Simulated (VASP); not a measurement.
Computed with PBE GGA, VASP's PBE PAW potentials (set 64) (plane waves; VASP).

The input files of a VASP run:

INCAR:
```
! general
SYSTEM   =  Ta16
PREC     =  Normal
ENCUT    =  400
LREAL    =  F
LASPH    =  T

! electronic loop
EDIFF    =  1E-5
NELM     =  100
NELMIN   =  4
ALGO     =  Normal
LMAXMIX  =  6

! smearing
ISMEAR   =  1
SIGMA    =  0.1

! functional
GGA      =  PE

! ions
IBRION   =  2
NSW      =  50
ISIF     =  2
EDIFFG   =  -0.03

! output
LWAVE    =  T
LCHARG   =  F

! other
LDIPOL   =  T
IDIPOL   =  3
DIPOL    =  0.5 0.5 0.5
```

**POSCAR**
```
Ta16
1
    6.6175636850     0.0000000000     0.0000000000
    3.3087818425     4.6793244014     0.0000000000
    0.0000000000     0.0000000000    21.0562424022
Ta
16
Direct
 -0.2500000000   0.5000000000   0.3333280000
  0.2500000000   0.5000000000   0.3333280000
 -0.2500000000   1.0000000000   0.3333280000
  0.2500000000   1.0000000000   0.3333280000
  0.0000000000   0.0000000000   0.4444430000
  0.5000000000   0.0000000000   0.4444430000
  0.0000000000   0.5000000000   0.4444430000
  0.5000000000   0.5000000000   0.4444430000
 -0.2500000000   0.5000000000   0.5555570000
  0.2500000000   0.5000000000   0.5555570000
 -0.2500000000   1.0000000000   0.5555570000
  0.2500000000   1.0000000000   0.5555570000
  0.0000000000   0.0000000000   0.6666720000
  0.5000000000   0.0000000000   0.6666720000
  0.0000000000   0.5000000000   0.6666720000
  0.5000000000   0.5000000000   0.6666720000
```

### KPOINTS
```
Regular mesh
0
Gamma
  5 6 1
```

POTCAR, in this order: Ta (PBE.64 set). Program: vasp_std.

The run wrote:

OSZICAR:
```
       N       E                     dE             d eps       ncg     rms          rms(c)
DAV:   1     0.270706044914E+03    0.27071E+03   -0.24568E+04  1568   0.103E+03
DAV:   2    -0.141088156526E+03   -0.41179E+03   -0.39441E+03  2230   0.190E+02
DAV:   3    -0.190642582916E+03   -0.49554E+02   -0.46177E+02  1995   0.667E+01
DAV:   4    -0.195645651698E+03   -0.50031E+01   -0.48223E+01  2760   0.182E+01
DAV:   5    -0.195843725346E+03   -0.19807E+00   -0.19140E+00  2560   0.348E+00    0.502E+01
DAV:   6    -0.207129717591E+03   -0.11286E+02   -0.21891E+02  2392   0.334E+01    0.277E+01
DAV:   7    -0.199570525014E+03    0.75592E+01   -0.35943E+02  2330   0.444E+01    0.250E+01
DAV:   8    -0.181521008074E+03    0.18050E+02   -0.74697E+01  2395   0.238E+01    0.599E+00
DAV:   9    -0.180358853774E+03    0.11622E+01   -0.17476E+01  2711   0.103E+01    0.214E+00
DAV:  10    -0.180463806523E+03   -0.10495E+00   -0.13329E+00  2391   0.314E+00    0.179E+00
DAV:  11    -0.180426664850E+03    0.37142E-01   -0.14868E-01  2367   0.110E+00    0.912E-01
DAV:  12    -0.180413918053E+03    0.12747E-01   -0.85092E-02  2152   0.897E-01    0.673E-01
DAV:  13    -0.180416054931E+03   -0.21369E-02   -0.31894E-02  1895   0.552E-01    0.287E-01
DAV:  14    -0.180412359717E+03    0.36952E-02   -0.18426E-02  2814   0.370E-01    0.134E-01
DAV:  15    -0.180412479197E+03   -0.11948E-03   -0.21786E-03  2344   0.127E-01    0.982E-02
DAV:  16    -0.180412348629E+03    0.13057E-03   -0.49902E-04  2120   0.678E-02    0.535E-02
DAV:  17    -0.180412318163E+03    0.30466E-04   -0.11829E-04  2376   0.278E-02    0.274E-02
DAV:  18    -0.180412344808E+03   -0.26645E-04   -0.11515E-04  2256   0.277E-02    0.110E-02
DAV:  19    -0.180412358448E+03   -0.13641E-04   -0.23064E-05  1256   0.155E-02    0.763E-03
DAV:  20    -0.180412415459E+03   -0.57011E-04   -0.14903E-05  1287   0.103E-02    0.524E-03
DAV:  21    -0.180412436848E+03   -0.21389E-04   -0.22869E-06   994   0.540E-03    0.453E-03
DAV:  22    -0.180412529807E+03   -0.92959E-04   -0.70940E-06  1146   0.696E-03    0.622E-03
DAV:  23    -0.180412542542E+03   -0.12735E-04   -0.18685E-06   988   0.512E-03    0.216E-03
DAV:  24    -0.180412547332E+03   -0.47895E-05   -0.82586E-07   964   0.260E-03
   1 F= -.18041255E+03 E0= -.18041080E+03  d E =-.180413E+03
       N       E                     dE             d eps       ncg     rms          rms(c)
DAV:   1    -0.180568279799E+03   -0.15574E+00   -0.20021E+01  1568   0.159E+01    0.110E+00
DAV:   2    -0.180590107925E+03   -0.21828E-01   -0.35468E-01  2592   0.161E+00    0.522E-01
DAV:   3    -0.180598166836E+03   -0.80589E-02   -0.76796E-02  2572   0.767E-01    0.509E-01
DAV:   4    -0.180586900984E+03    0.11266E-01   -0.51072E-02  2305   0.660E-01    0.184E-01
DAV:   5    -0.180587071702E+03   -0.17072E-03   -0.42419E-03  2177   0.232E-01    0.105E-01
DAV:   6    -0.180587047530E+03    0.24172E-04   -0.56287E-04  2517   0.746E-02    0.535E-02
DAV:   7    -0.180587034509E+03    0.13021E-04   -0.11284E-04  2031   0.322E-02    0.106E-02
DAV:   8    -0.180587034306E+03    0.20345E-06   -0.11503E-05  1047   0.120E-02
   2 F= -.18058703E+03 E0= -.18058751E+03  d E =-.174487E+00
       N       E                     dE             d eps       ncg     rms          rms(c)
DAV:   1    -0.180644344939E+03   -0.57310E-01   -0.15895E+01  1568   0.142E+01    0.105E+00
DAV:   2    -0.180658585296E+03   -0.14240E-01   -0.27959E-01  2558   0.144E+00    0.495E-01
DAV:   3    -0.180656382136E+03    0.22032E-02   -0.13904E-02  2284   0.389E-01    0.237E-01
DAV:   4    -0.180656628707E+03   -0.24657E-03   -0.55691E-03  2400   0.216E-01    0.147E-01
DAV:   5    -0.180656214462E+03    0.41424E-03   -0.36437E-03  2376   0.175E-01    0.832E-02
DAV:   6    -0.180656163307E+03    0.51156E-04   -0.42269E-04  2129   0.677E-02    0.248E-02
DAV:   7    -0.180656167515E+03   -0.42084E-05   -0.81255E-05  2252   0.242E-02
   3 F= -.18065617E+03 E0= -.18065771E+03  d E =-.243620E+00
       N       E                     dE             d eps       ncg     rms          rms(c)
DAV:   1    -0.180656917343E+03   -0.75404E-03   -0.30876E-01  1571   0.199E+00    0.147E-01
DAV:   2    -0.180657152195E+03   -0.23485E-03   -0.53229E-03  2577   0.199E-01    0.762E-02
DAV:   3    -0.180657163347E+03   -0.11151E-04   -0.65250E-04  2479   0.783E-02    0.473E-02
DAV:   4    -0.180657110893E+03    0.52454E-04   -0.42804E-04  2347   0.600E-02    0.263E-02
DAV:   5    -0.180657108297E+03    0.25958E-05   -0.40564E-05  1535   0.232E-02
   4 F= -.18065711E+03 E0= -.18065858E+03  d E =-.244561E+00
       N       E                     dE             d eps       ncg     rms          rms(c)
DAV:   1    -0.180694404622E+03   -0.37294E-01   -0.51278E+00  1568   0.819E+00    0.575E-01
DAV:   2    -0.180701265279E+03   -0.68607E-02   -0.82376E-02  2529   0.105E+00    0.410E-01
DAV:   3    -0.180694087984E+03    0.71773E-02   -0.68572E-02  2299   0.741E-01    0.298E-01
DAV:   4    -0.180691922403E+03    0.21656E-02   -0.11865E-02  2292   0.349E-01    0.879E-02
DAV:   5    -0.180691976564E+03   -0.54162E-04   -0.12693E-03  2015   0.123E-01    0.575E-02
DAV:   6    -0.180691945668E+03    0.30896E-04   -0.11297E-04  2404   0.335E-02    0.341E-02
DAV:   7    -0.180691930933E+03    0.14736E-04   -0.22629E-04  2308   0.410E-02    0.166E-02
DAV:   8    -0.180691926504E+03    0.44286E-05   -0.41939E-05  1569   0.200E-02
   5 F= -.18069193E+03 E0= -.18069371E+03  d E =-.348182E-01
       N       E                     dE             d eps       ncg     rms          rms(c)
DAV:   1    -0.180744766150E+03   -0.52835E-01   -0.23185E+01  1568   0.174E+01    0.129E+00
DAV:   2    -0.180778273382E+03   -0.33507E-01   -0.41081E-01  2526   0.228E+00    0.877E-01
DAV:   3    -0.180744208538E+03    0.34065E-01   -0.34263E-01  2290   0.164E+00    0.654E-01
DAV:   4    -0.180733301858E+03    0.10907E-01   -0.53644E-02  2298   0.759E-01    0.189E-01
DAV:   5    -0.180733663082E+03   -0.36122E-03   -0.62171E-03  2117   0.263E-01    0.127E-01
DAV:   6    -0.180733527264E+03    0.13582E-03   -0.42761E-04  2550   0.684E-02    0.802E-02
DAV:   7    -0.180733458409E+03    0.68855E-04   -0.11839E-03  2403   0.945E-02    0.375E-02
DAV:   8    -0.180733431438E+03    0.26971E-04   -0.24346E-04  2322   0.451E-02    0.214E-02
DAV:   9    -0.180733436350E+03   -0.49122E-05   -0.14670E-05   911   0.151E-02
   6 F= -.18073344E+03 E0= -.18073591E+03  d E =-.763281E-01
       N       E                     dE             d eps       ncg     rms          rms(c)
DAV:   1    -0.180739217592E+03   -0.57862E-02   -0.38361E+00  1568   0.708E+00    0.516E-01
DAV:   2    -0.180744543419E+03   -0.53258E-02   -0.67329E-02  2518   0.930E-01    0.361E-01
DAV:   3    -0.180738776589E+03    0.57668E-02   -0.55919E-02  2314   0.660E-01    0.272E-01
DAV:   4    -0.180737084139E+03    0.16925E-02   -0.97984E-03  2293   0.313E-01    0.767E-02
DAV:   5    -0.180737136492E+03   -0.52353E-04   -0.97827E-04  1990   0.108E-01    0.526E-02
DAV:   6    -0.180737114837E+03    0.21654E-04   -0.84074E-05  2225   0.289E-02    0.317E-02
DAV:   7    -0.180737105325E+03    0.95127E-05   -0.20024E-04  2313   0.386E-02    0.155E-02
DAV:   8    -0.180737102467E+03    0.28581E-05   -0.35064E-05  1396   0.188E-02
   7 F= -.18073710E+03 E0= -.18073988E+03  d E =-.799942E-01
```

OUTCAR:
```
------------------------ aborting loop because EDIFF is reached ----------------------------------------
  FORCE on cell =-STRESS in cart. coord.  units (eV):
  Direction    XX          YY          ZZ          XY          YZ          ZX
  --------------------------------------------------------------------------------------
  Total       -7.0108456     -9.4854941      0.1606270      0.0000000      0.0000000      0.0000000
  in kB      -17.2273639    -23.3081811      0.3946999      0.0000000      0.0000000      0.0000000
  external PRESSURE =     -13.3802817 kB  Pullay stress =       0.0000000 kB
  volume of cell :      652.02
      direct lattice vectors                 reciprocal lattice vectors
     6.617563685  0.000000000  0.000000000     0.151113015 -0.106853032  0.000000000
     3.308781843  4.679324401  0.000000000     0.000000000  0.213706064  0.000000000
     0.000000000  0.000000000 21.056242402     0.000000000  0.000000000  0.047491854
 POSITION                                       TOTAL-FORCE (eV/Angst)
 -----------------------------------------------------------------------------------
      6.61756      2.33966      7.13747         0.000000     -0.000000     -0.019162
      3.30878      2.33966      7.13747         0.000000      0.000000     -0.019162
      8.27195      4.67932      7.13747         0.000000      0.000000     -0.019162
      1.65439      0.00000      7.13747        -0.000000      0.000000     -0.019162
      3.30878      4.67932      9.35633         0.000000      0.000000      0.023303
      3.30878      0.00000      9.35633        -0.000000      0.000000      0.023303
      1.65439      2.33966      9.35633         0.000000      0.000000      0.023303
      4.96317      2.33966      9.35633        -0.000000      0.000000      0.023303
      6.61756      2.33966     11.69992        -0.000000     -0.000000     -0.023303
      3.30878      2.33966     11.69992         0.000000     -0.000000     -0.023303
      8.27195      4.67932     11.69992         0.000000     -0.000000     -0.023303
      4.96317      4.67932     11.69992         0.000000     -0.000000     -0.023303
      0.00000      0.00000     13.91878        -0.000000     -0.000000      0.019162
      6.61756      4.67932     13.91878         0.000000     -0.000000      0.019162
      1.65439      2.33966     13.91878        -0.000000      0.000000      0.019162
      4.96317      2.33966     13.91878        -0.000000     -0.000000      0.019162
 -----------------------------------------------------------------------------------
    total drift:                                0.000000      0.000000     -0.000000
  FREE ENERGIE OF THE ION-ELECTRON SYSTEM (eV)
  ---------------------------------------------------
  free  energy   TOTEN  =      -180.7371024667 eV

  energy  without entropy=     -180.7454421440  energy(sigma->0) =     -180.73988236

 reached required accuracy - stopping structural energy minimisation
```
(Selected blocks of OUTCAR.)

**CONTCAR**
```
Ta16
   1.00000000000000
     6.6175636850000004    0.0000000000000000    0.0000000000000000
     3.3087818425000002    4.6793244013999997    0.0000000000000000
     0.0000000000000000    0.0000000000000000   21.0562424021999988
  Ta
    16
Direct
     0.7500000000000000    0.5000000000000000    0.3389715627628012
     0.2500000000000000    0.5000000000000000    0.3389715627628012
     0.7500000000000000    1.0000000000000000    0.3389715627628012
     0.2500000000000000    0.0000000000000000    0.3389715627628012
     0.0000000000000000    1.0000000000000000    0.4443492335288726
     0.5000000000000000    0.0000000000000000    0.4443492335288726
     0.0000000000000000    0.5000000000000000    0.4443492335288726
     0.5000000000000000    0.5000000000000000    0.4443492335288726
     0.7500000000000000    0.5000000000000000    0.5556507664711272
     0.2500000000000000    0.5000000000000000    0.5556507664711272
     0.7500000000000000    1.0000000000000000    0.5556507664711272
     0.2500000000000000    1.0000000000000000    0.5556507664711272
     0.0000000000000000    0.0000000000000000    0.6610284372371987
     0.5000000000000000    1.0000000000000000    0.6610284372371987
     0.0000000000000000    0.5000000000000000    0.6610284372371987
     0.5000000000000000    0.5000000000000000    0.6610284372371987
```

The cell is a thin slab with vacuum, built from Ta (bcc): (110) face.
